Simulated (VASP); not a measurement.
Method: optB86b-vdW, VASP's PBE PAW potentials (set 64) (plane waves; VASP).

VASP ran on this input.

### INCAR
```
SYSTEM = Sn
PREC = Accurate
ENCUT = 520
EDIFF = 1E-7
NELM = 100
ALGO = Normal
LREAL = .FALSE.
LASPH = .TRUE.
ISMEAR = 1
SIGMA = 0.1
GGA = MK
PARAM1 = 0.1234
PARAM2 = 1.0
LUSE_VDW = .TRUE.
AGGAC = 0.0
LMAXMIX = 4
LWAVE = .FALSE.
LCHARG = .FALSE.
ISIF = 2
```

File POSCAR:
```
Sn
4.6596860
  0.0000000000   0.7071068079   0.7071068079
  0.7071068079   0.0000000000   0.7071068079
  0.7071068079   0.7071068079   0.0000000000
Sn
2
Cartesian
  0.0000000000   0.0000000000   0.0000000000
  0.3535534040   0.3535534040   0.3535534040
```

KPOINTS:
```
Automatic mesh
0
Gamma
10 10 10
0 0 0
```

POTCAR, in this order: Sn_d (PBE.64 set). Program: vasp_std.

What VASP printed:

File OSZICAR:
```
       N       E                     dE             d eps       ncg     rms          rms(c)
DAV:   1     0.212792426766E+03    0.21279E+03   -0.14995E+04  1692   0.218E+03
DAV:   2     0.182810054831E+02   -0.19451E+03   -0.19214E+03  1700   0.438E+02
DAV:   3    -0.764466980796E+00   -0.19045E+02   -0.18910E+02  1910   0.146E+02
DAV:   4    -0.138668786907E+01   -0.62222E+00   -0.62067E+00  1892   0.287E+01
DAV:   5    -0.141125941205E+01   -0.24572E-01   -0.24570E-01  2302   0.527E+00    0.290E+00
DAV:   6    -0.136772166975E+01    0.43538E-01   -0.33461E-02  1998   0.247E+00    0.168E+00
DAV:   7    -0.134550258537E+01    0.22219E-01   -0.53224E-02  1770   0.251E+00    0.166E-01
DAV:   8    -0.134682477655E+01   -0.13222E-02   -0.49492E-03  1816   0.908E-01    0.599E-02
DAV:   9    -0.134715177728E+01   -0.32700E-03   -0.41953E-04  2104   0.143E-01    0.172E-02
DAV:  10    -0.134715856742E+01   -0.67901E-05   -0.30811E-05  1962   0.642E-02    0.478E-03
DAV:  11    -0.134716197617E+01   -0.34087E-05   -0.61830E-06  1712   0.163E-02    0.160E-03
DAV:  12    -0.134716214751E+01   -0.17134E-06   -0.13845E-07  1530   0.312E-03    0.616E-04
DAV:  13    -0.134716211631E+01    0.31205E-07   -0.53404E-08  1286   0.217E-03
   1 F= -.13471621E+01 E0= -.13469506E+01  d E =-.634553E-03
```

OUTCAR:
```
------------------------ aborting loop because EDIFF is reached ----------------------------------------
  FORCE on cell =-STRESS in cart. coord.  units (eV):
  Direction    XX          YY          ZZ          XY          YZ          ZX
  --------------------------------------------------------------------------------------
  Total       -0.0024163     -0.0024163     -0.0024163     -0.0000000      0.0000000      0.0000000
  in kB       -0.0541142     -0.0541142     -0.0541142     -0.0000000      0.0000000      0.0000000
  external PRESSURE =      -0.0541142 kB  Pullay stress =       0.0000000 kB
  volume of cell :       71.54
      direct lattice vectors                 reciprocal lattice vectors
     0.000000000  3.294895694  3.294895694    -0.151749872  0.151749872  0.151749872
     3.294895694  0.000000000  3.294895694     0.151749872 -0.151749872  0.151749872
     3.294895694  3.294895694  0.000000000     0.151749872  0.151749872 -0.151749872
 POSITION                                       TOTAL-FORCE (eV/Angst)
 -----------------------------------------------------------------------------------
      0.00000      0.00000      0.00000        -0.000000     -0.000000     -0.000000
      1.64745      1.64745      1.64745         0.000000      0.000000      0.000000
 -----------------------------------------------------------------------------------
    total drift:                                0.000000      0.000000      0.000000
  FREE ENERGIE OF THE ION-ELECTRON SYSTEM (eV)
  ---------------------------------------------------
  free  energy   TOTEN  =        -1.3471621163 eV

  energy  without entropy=       -1.3465275636  energy(sigma->0) =       -1.34695060
```
(Selected blocks of OUTCAR.)

The compound is Sn in the diamond structure, grey tin, stable below 13 °C. It was relaxed first.
